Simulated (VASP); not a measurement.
# Cd2Hg (Immm) in VASP: single point with PBE

Aim: the single point of Cd2Hg with PBE.

Program: VASP 6.6.1. These are calculated values, not measurements. Logs are shortened: lines on timing, memory, paths and dates and some standing lists are left out, and cuts for length are marked.

## Step 1: The cell of the first run

The structure is orthorhombic, space group Immm (No. 71). The conventional cell has a = 4.637 Å, b = 4.899 Å, c = 6.972 Å, α = 90.00°, β = 90.00°, γ = 90.00°. Within 3.9 Å of Cd (site symmetry mm2) lie 4 Hg at 2.95 to 2.96 Å and 6 Cd at 3.33 to 3.65 Å. Hg (site symmetry mmm) has 8 Cd at 2.95 to 2.96 Å within 3.9 Å.

## Step 2: Single point, PBE

INCAR

```
SYSTEM = Cd2Hg
ALGO = Normal
EDIFF = 1E-6
ENCUT = 520
GGA = PE
ISIF = 2
ISMEAR = 0
LASPH = .True.
LCHARG = .False.
LREAL = .False.
LWAVE = .False.
NBANDS = 45
NELM = 100
PREC = Accurate
SIGMA = 0.1
```

KPOINTS

```
k-points
0
Gamma
  4 4 4
  0 0 0
```

POSCAR

```
Cd2Hg
1.0
    6.9723082655      0.0000000000      0.0000000000
    0.0000000000      4.8989772167      0.0000000000
    0.0000000000      0.0000000000      4.6372314863
Cd Hg
4 2
Direct
    0.2615199075      1.0000051238      0.5000000000
    0.7615199075      0.4999948762      0.0000000000
    0.7384800925     -0.0000051238      0.5000000000
    0.2384800925      0.5000051238      0.0000000000
    0.5000000000      0.5000000000      0.5000000000
    0.0000000000      0.0000000000      0.0000000000
```

Potentials or basis: VASP PAW PBE potentials, release 64 (Cd, Hg).

Launch:

```console
$ cat potpaw_PBE.64/Cd/POTCAR potpaw_PBE.64/Hg/POTCAR > POTCAR
$ mpirun -np 1 vasp_std > vasp.out
```

OUTCAR:

```text
SYSTEM = Cd2Hg
   EDIFF = 1E-6
   ENCUT = 520
   GGA = PE
   ISIF = 2
   ISMEAR = 0
   LASPH = .True.
   LREAL = .False.
   NELM = 100
   PREC = Accurate

 ion  position               nearest neighbor table
   1  0.262  0.000  0.500-   6 2.95   6 2.95   5 2.96   5 2.96   3 3.33   4 3.38   4 3.38   4 3.38
                             4 3.38   3 3.65
   2  0.762  0.500  0.000-   5 2.95   5 2.95   6 2.96   6 2.96   4 3.33   3 3.38   3 3.38   3 3.38
                             3 3.38   4 3.65
   3  0.738  1.000  0.500-   6 2.95   6 2.95   5 2.96   5 2.96   1 3.33   2 3.38   2 3.38   2 3.38
                             2 3.38   1 3.65
   4  0.238  0.500  0.000-   5 2.95   5 2.95   6 2.96   6 2.96   2 3.33   1 3.38   1 3.38   1 3.38
                             1 3.38   2 3.65
   5  0.500  0.500  0.500-   2 2.95   4 2.95   2 2.95   4 2.95   3 2.96   1 2.96   1 2.96   3 2.96

   6  0.000  0.000  0.000-   1 2.95   3 2.95   1 2.95   3 2.95   2 2.96   4 2.96   4 2.96   2 2.96

  LATTYP: Found a simple orthorhombic cell.
 ALAT       =     4.6372314863
 B/A-ratio  =     1.0564443960
 C/A-ratio  =     1.5035497551

  Lattice vectors:

 A1 = (   0.0000000000,   0.0000000000,  -4.6372314863)
 A2 = (   0.0000000000,   4.8989772167,   0.0000000000)
 A3 = (   6.9723082655,   0.0000000000,   0.0000000000)

Analysis of symmetry for initial positions (statically):
=====================================================================
 Subroutine PRICEL returns:
 Original cell was already a primitive cell.

 Routine SETGRP: Setting up the symmetry group for a
 simple orthorhombic supercell.

 Subroutine GETGRP returns: Found  8 space group operations
 (whereof  4 operations were pure point group operations)
 out of a pool of  8 trial point group operations.

The static configuration has the point symmetry C_2h.
 The point group associated with its full space group is D_2h.

Analysis of symmetry for dynamics (positions and initial velocities):
=====================================================================
 Subroutine PRICEL returns:
 Original cell was already a primitive cell.

 Routine SETGRP: Setting up the symmetry group for a
 simple orthorhombic supercell.

 Subroutine GETGRP returns: Found  8 space group operations
 (whereof  4 operations were pure point group operations)
 out of a pool of  8 trial point group operations.

The dynamic configuration has the point symmetry C_2h.
 The point group associated with its full space group is D_2h.

 Subroutine INISYM returns: Found  8 space group operations
 (whereof  4 operations are pure point group operations),
 and found     1 'primitive' translations

----------------------------------------------------------------------------------------

                                     Primitive cell

  volume of cell :     158.3947

  direct lattice vectors                    reciprocal lattice vectors
     6.972308265  0.000000000  0.000000000     0.143424525  0.000000000  0.000000000
     0.000000000  4.898977217  0.000000000     0.000000000  0.204124240  0.000000000
     0.000000000  0.000000000  4.637231486     0.000000000  0.000000000  0.215645909

  length of vectors
     6.972308265  4.898977217  4.637231486     0.143424525  0.204124240  0.215645909

  position of ions in fractional coordinates (direct lattice)
     0.261519908  0.000005124  0.500000000
     0.761519908  0.499994876  0.000000000
     0.738480092  0.999994876  0.500000000
     0.238480092  0.500005124  0.000000000
     0.500000000  0.500000000  0.500000000
     0.000000000  0.000000000  0.000000000

  ion indices of the primitive-cell ions
   primitive index   ion index
                 1           1
                 2           2
                 3           3
                 4           4
                 5           5
                 6           6

----------------------------------------------------------------------------------------

 KPOINTS: k-points

Automatic generation of k-mesh.
 Grid dimensions read from file:
 generate k-points for:    4    4    4

 Generating k-lattice:

  Cartesian coordinates                     Fractional coordinates (reciprocal lattice)
     0.035856131  0.000000000  0.000000000     0.250000000  0.000000000  0.000000000
     0.000000000  0.051031060  0.000000000     0.000000000  0.250000000  0.000000000
     0.000000000  0.000000000  0.053911477     0.000000000  0.000000000  0.250000000

  Length of vectors
     0.035856131  0.051031060  0.053911477

  Shift w.r.t. Gamma in fractional coordinates (k-lattice)
     0.000000000  0.000000000  0.000000000

 Subroutine IBZKPT returns following result:
 ===========================================

 Found     27 irreducible k-points:

 Following reciprocal coordinates:
            Coordinates               Weight
  0.000000  0.000000  0.000000      1.000000
  0.250000  0.000000  0.000000      2.000000
  0.500000  0.000000  0.000000      1.000000
  0.000000  0.250000  0.000000      2.000000
  0.250000  0.250000  0.000000      4.000000
  0.500000  0.250000  0.000000      2.000000
[... 16 lines left out ...]
  0.250000  0.250000  0.500000      4.000000
  0.500000  0.250000  0.500000      2.000000
 [... further k-points ...]
   k-points           NKPTS =     27   k-points in BZ     NKDIM =     27   number of bands    NBANDS=     45
   number of dos      NEDOS =    301   number of ions     NIONS =      6
   total plane-waves  NPLWV =  69984
   dimension x,y,z NGX =    54 NGY =   36 NGZ =   36
   dimension x,y,z NGXF=   108 NGYF=   72 NGZF=   72
   ions per type =               4   2
   NGX,Y,Z   is equivalent  to a cutoff of  12.88, 12.22, 12.91 a.u.
   NGXF,Y,Z  is equivalent  to a cutoff of  25.75, 24.43, 25.81 a.u.
 SYSTEM =  Cd2Hg
   PREC   = accura    normal or accurate (medium, high low for compatibility)
   ISTART =      0    job   : 0-new  1-cont  2-samecut
   ICHARG =      2    charge: 1-file 2-atom 10-const
   ISPIN  =      1    spin polarized calculation?
   LNONCOLLINEAR =      F non collinear calculations
   LSORBIT =      F    spin-orbit coupling
   LASPH  =      T    aspherical Exc in radial PAW
   ENCUT  =  520.0 eV  38.22 Ry    6.18 a.u.  12.96  9.11  8.62*2*pi/ulx,y,z
   NELM   =    100;   NELMIN=  2; NELMDL= -5     # of ELM steps
   EDIFF  = 0.1E-05   stopping-criterion for ELM
   LREAL  =      F    real-space projection
   EDIFFG = 0.1E-04   stopping-criterion for IOM
   NSW    =      0    number of steps for IOM
   IBRION =     -1    ionic relax: 0-MD 1-quasi-New 2-CG
   NFREE  =      0    steps in history (QN), initial steepest desc. (CG)
   ISIF   =      2    stress and relaxation
   ISYM   =      2    0-nonsym 1-usesym 2-fastsym
   POTIM  = 0.5000    time-step for ionic-motion
   TEBEG  =    0.0;   TEEND  =   0.0 temperature during run
   PSTRESS=    0.0 pullay stress
   NELECT =      72.0000    total number of electrons
   NUPDOWN=      -1.0000    fix difference up-down
   EMIN   =  10.00;   EMAX   =-10.00  energy-range for DOS
   EFERMI =   0.00;   METHOD = LEGACY
   ISMEAR =     0;   SIGMA  =   0.10  broadening in eV -4-tet -1-fermi 0-gaus
   EFERMI_NEDOS =   21; number of points for ismear=-14 and -15
   IALGO  =     38    algorithm
   IMIX   =      4    mixing-type and parameters
     AMIX     =   0.40;   BMIX     =  1.00
     AMIX_MAG =   1.60;   BMIX_MAG =  1.00
  volume/ion in A,a.u.               =      26.40       178.15
  Fermi-wavevector in a.u.,A,eV,Ry     =   1.258748  2.378689 21.557698  1.584446
  Thomas-Fermi vector in A             =   2.392342
   LORBIT       =      0    0 simple, 1 ext, 2 COOP (PROOUT), +10 PAW based schemes
   GGA     = PE    functional components
   LHFCALC =     F    Hartree Fock is set to
   AEXX    =    0.0000 exact exchange contribution
   IVDW    =     0    specifies the selected vdW correction
   LEPSILON=     F    determine dielectric tensor
   LRPA    =     F    only Hartree local field effects (RPA)
 non-spin polarized calculation
 Gauss-broadening in eV      SIGMA  =   0.10
  energy-cutoff  :      520.00
  volume of cell :      158.39
 maximum number of plane-waves:      4294
 NGX is ok and might be reduce to    54
   NGX = 25   NGY = 19   NGZ = 17

 number of electron      71.9999961 magnetization

 Free energy of the ion-electron system (eV)
  ---------------------------------------------------
  ext. energy  EPLUGINS =         0.00000000
  ---------------------------------------------------
  free energy    TOTEN  =        -3.18077335 eV

  energy without entropy =       -3.16667697  energy(sigma->0) =       -3.17372516

 E-fermi :   1.9020     XC(G=0):  -9.9359

 val. band max:        1.8863091477   @ k =   0.2500   0.0000   0.2500
 cond. band min:       1.9232180450   @ k =   0.2500   0.0000   0.0000
 fundamental gap:      0.0369088973
 Fermi energy:         1.9019948002

 k-point     1 :       0.0000    0.0000    0.0000
  band No.  band energies     occupation
      1      -7.4518      2.00000
      2      -7.3934      2.00000
      3      -7.3779      2.00000
      4      -7.1979      2.00000
      5      -7.1960      2.00000
      6      -7.1801      2.00000
[... 37 lines left out ...]
     44       5.7572      0.00000
     45       6.0750      0.00000

 k-point     2 :       0.2500    0.0000    0.0000
  band No.  band energies     occupation
      1      -7.4246      2.00000
      2      -7.3671      2.00000
      3      -7.3322      2.00000
      4      -7.2292      2.00000
      5      -7.2082      2.00000
      6      -7.2001      2.00000
[... 37 lines left out ...]
     44       7.0634      0.00000
     45       7.5060      0.00000

 k-point     3 :       0.5000    0.0000    0.0000
  band No.  band energies     occupation
      1      -7.3545      2.00000
      2      -7.3545      2.00000
      3      -7.3006      2.00000
      4      -7.3006      2.00000
      5      -7.2083      2.00000
      6      -7.2083      2.00000
[... 37 lines left out ...]
     44       8.6398      0.00000
     45       8.8197      0.00000

 k-point     4 :       0.0000    0.2500    0.0000
  band No.  band energies     occupation
      1      -7.3379      2.00000
      2      -7.3147      2.00000
      3      -7.2691      2.00000
      4      -7.2420      2.00000
      5      -7.2297      2.00000
      6      -7.1836      2.00000
[... 901 lines left out ...]
     44       7.5511      0.00000
     45      10.0184      0.00000

 k-point    23 :       0.2500    0.2500    0.5000
  band No.  band energies     occupation
      1      -7.3003      2.00000
      2      -7.3003      2.00000
      3      -7.1772      2.00000
      4      -7.1772      2.00000
      5      -7.1476      2.00000
      6      -7.1476      2.00000
[... 37 lines left out ...]
     44       7.4428      0.00000
     45       8.1673      0.00000

 k-point    24 :       0.5000    0.2500    0.5000
  band No.  band energies     occupation
      1      -7.2336      2.00000
      2      -7.2336      2.00000
      3      -7.1817      2.00000
      4      -7.1817      2.00000
      5      -7.1243      2.00000
      6      -7.1243      2.00000
[... 37 lines left out ...]
     44       7.8113      0.00000
     45       8.6237      0.00000

 [... further k-points ...]

------------------------ aborting loop because EDIFF is reached ----------------------------------------

  FORCE on cell =-STRESS in cart. coord.  units (eV):
  Direction    XX          YY          ZZ          XY          YZ          ZX
  --------------------------------------------------------------------------------------
  -------------------------------------------------------------------------------------
  Total        0.4929364      0.2309331      0.2747945      0.0000000      0.0000000      0.0000000
  in kB        4.9860971      2.3359092      2.7795716      0.0000000      0.0000000      0.0000000
  external PRESSURE =       3.3671926 kB  Pullay stress =       0.0000000 kB

 VOLUME and BASIS-vectors are now :
 -----------------------------------------------------------------------------
  energy-cutoff  :      520.00
  volume of cell :      158.39
      direct lattice vectors                 reciprocal lattice vectors
     6.972308265  0.000000000  0.000000000     0.143424525  0.000000000  0.000000000
     0.000000000  4.898977217  0.000000000     0.000000000  0.204124240  0.000000000
     0.000000000  0.000000000  4.637231486     0.000000000  0.000000000  0.215645909

 POSITION                                       TOTAL-FORCE (eV/Angst)
 -----------------------------------------------------------------------------------
      1.82340      0.00003      2.31862        -0.003253     -0.000034      0.000000
      5.30955      2.44946      0.00000        -0.003253      0.000034     -0.000000
      5.14891      4.89895      2.31862         0.003253      0.000034     -0.000000
      1.66276      2.44951      0.00000         0.003253     -0.000034      0.000000
      3.48615      2.44949      2.31862         0.000000      0.000000      0.000000
      0.00000      0.00000      0.00000         0.000000      0.000000      0.000000
 -----------------------------------------------------------------------------------
    total drift:                                0.000000      0.000000     -0.000000

  FREE ENERGIE OF THE ION-ELECTRON SYSTEM (eV)
  ---------------------------------------------------
  free  energy   TOTEN  =        -3.1807733474 eV

  energy  without entropy=       -3.1666769707  energy(sigma->0) =       -3.17372516
```

Wall time 95 s (1 thread of Intel Xeon Platinum 8488C (Sapphire Rapids), shared host); peak memory 0.34 GiB.

What came out:

```yaml
Free_energy: -3.1808 eV
Pressure: 0.3 GPa
Largest_force: 0.003 eV/Å
Band_gap_on_the_k_mesh: zero (band 36 reaches 3.25 eV, above the bottom of band 37 at 0.44 eV)
```

Forces on the atoms (eV/Å):
```
Cd  -0.003  0.000  0.000
Cd  -0.003  0.000  0.000
Cd   0.003  0.000  0.000
Cd   0.003  0.000  0.000
Hg   0.000  0.000  0.000
Hg   0.000  0.000  0.000
```

Caveat: spin-orbit coupling is left out, which moves the levels of the heavy elements.
